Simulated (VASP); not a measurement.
Calculation: PBE GGA, VASP's PBE PAW potentials (set 64) (plane waves; VASP).

VASP input:

File POSCAR:
```
K
4.5578170
 -0.5651003540   0.5752582870   0.5913879386
  0.5651003540  -0.5752582870   0.5913879386
  0.5651003540   0.5752582870  -0.5913879386
K
1
direct
  0.0000000000   0.0000000000   0.0000000000
```

**INCAR**
```
# general
SYSTEM    =  K
PREC      =  Accurate
ENCUT     =  400
LREAL     =  .False.
LASPH     =  .True.
KSPACING  =  0.16
KGAMMA    =  .True.

# electronic loop
EDIFF     =  1E-6
NELM      =  100
ALGO      =  Normal

# smearing
ISMEAR    =  1
SIGMA     =  0.1

# functional
GGA       =  PE

# ions
ISIF      =  2

# output
LWAVE     =  .False.
LCHARG    =  .False.
```

POTCAR, in this order: K_sv (PBE.64 set). Program: vasp_std.

Output

**OSZICAR**
```
       N       E                     dE             d eps       ncg     rms          rms(c)
DAV:   1     0.377936174741E+02    0.37794E+02   -0.32709E+03  3464   0.702E+02
DAV:   2     0.352004090853E-01   -0.37758E+02   -0.37596E+02  3512   0.195E+02
DAV:   3    -0.103380255785E+01   -0.10690E+01   -0.10661E+01  5752   0.297E+01
DAV:   4    -0.104779741413E+01   -0.13995E-01   -0.13984E-01  5144   0.285E+00
DAV:   5    -0.104792645514E+01   -0.12904E-03   -0.12903E-03  6096   0.183E-01    0.203E+00
DAV:   6    -0.104795291574E+01   -0.26461E-04   -0.13925E-03  5560   0.277E-01    0.126E+00
DAV:   7    -0.104826244125E+01   -0.30953E-03   -0.29394E-03  5416   0.390E-01    0.563E-02
DAV:   8    -0.104831894837E+01   -0.56507E-04   -0.14126E-04  5264   0.164E-01    0.171E-02
DAV:   9    -0.104832997713E+01   -0.11029E-04   -0.13902E-05  5464   0.285E-02    0.410E-03
DAV:  10    -0.104832979727E+01    0.17986E-06   -0.14784E-06  5184   0.102E-02
   1 F= -.10483298E+01 E0= -.10484378E+01  d E =0.324154E-03
```

OUTCAR:
```
------------------------ aborting loop because EDIFF is reached ----------------------------------------
  FORCE on cell =-STRESS in cart. coord.  units (eV):
  Direction    XX          YY          ZZ          XY          YZ          ZX
  --------------------------------------------------------------------------------------
  Total        0.0298520      0.0181165      0.0032583      0.0000000      0.0000000      0.0000000
  in kB        0.6568903      0.3986509      0.0716974      0.0000000      0.0000000      0.0000000
  external PRESSURE =       0.3757462 kB  Pullay stress =       0.0000000 kB
  volume of cell :       72.81
      direct lattice vectors                 reciprocal lattice vectors
    -2.575624000  2.621922000  2.695438000     0.000000000  0.190699800  0.185498609
     2.575624000 -2.621922000  2.695438000     0.194127714  0.000000000  0.185498609
     2.575624000  2.621922000 -2.695438000     0.194127714  0.190699800  0.000000000
 POSITION                                       TOTAL-FORCE (eV/Angst)
 -----------------------------------------------------------------------------------
      0.00000      0.00000      0.00000         0.000000      0.000000     -0.000000
 -----------------------------------------------------------------------------------
    total drift:                               -0.000000     -0.000000      0.000000
  FREE ENERGIE OF THE ION-ELECTRON SYSTEM (eV)
  ---------------------------------------------------
  free  energy   TOTEN  =        -1.0483297973 eV

  energy  without entropy=       -1.0486539518  energy(sigma->0) =       -1.04843785
```
(Selected blocks of OUTCAR.)

The compound is K in the bcc structure. The cell is strained to a body-centred orthorhombic one and was not relaxed at this level; its one atom stays on its ideal site. The run is one of a series of settings (KGAMMA = .TRUE., KSPACING = 0.16, KPOINTS file removed against the base run), some of them coarse on purpose.
